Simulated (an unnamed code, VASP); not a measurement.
# Two plane-wave programs on Te2W

```xyz
3
Lattice="3.4113 0.0000 0.0000 -1.7056 2.9542 0.0000 0.0000 0.0000 25.3200" Properties=species:S:1:pos:R:3 pbc="T T T"
Te    1.7056    0.9847    7.1990
Te    1.7056    0.9847   10.8832
W     0.0000    1.9695    9.0408
```

Alike in both runs: task single point; functional PBEsol; dispersion D4; k mesh 12 × 12 × 1; occupations gaussian, width 0.04 eV; no spin polarisation.

|  | VASP | unnamed code |
| --- | --- | --- |
| version | VASP 6.6.1 | unnamed code |
| potentials or method | VASP PAW PBE potentials, release 64 (Te, W_sv) | scalar-relativistic, plane waves, PAW |
| plane-wave cutoff (eV) | 520 | 420 |
| valence electrons in the cell | 26 | 46 |

|  | VASP | unnamed code | unnamed code less VASP |
| --- | --- | --- | --- |
| gap on the k mesh at the Fermi level (eV) | 1.27 | 1.27 | -0.004 |
| least direct gap on the mesh (eV) | 1.51 | 1.52 | +0.005 |
| rms of the force components (eV/Å) | 0.017 | 0.003 | -0.0140 |

With one functional, cell and mesh, what is left measures potentials, basis and numerics. The two sets of potentials don't hold the same shells in valence. The unnamed code warned: «pseudo_functional_mismatch».

Caveats: the PAW data sets were made with another functional, which shifts forces and pressure a little (VASP); spin-orbit coupling is left out, which moves the levels of the heavy elements. PBEsol gaps usually lie below the measured ones, often by a third to a half.

How long it took:

|  | VASP | unnamed code |
| --- | --- | --- |
| wall time | not given | 5.8 s |
| run on | 1 core | 2 threads |
| processor | AMD EPYC 9R45 (Zen 5) | Intel Xeon 6975P-C (Granite Rapids) |
| launch command | `mpirun -np 1 vasp_std > vasp.out` | `dft run input.yaml --threads 2 --pin off --max-ram 5120MiB --backend cpu --events-out ev --progress --plain --runs-dir out` |

Each run was timed once on a shared host, so it is rough. A time includes anything else that the run computed. The unnamed code was a development build.
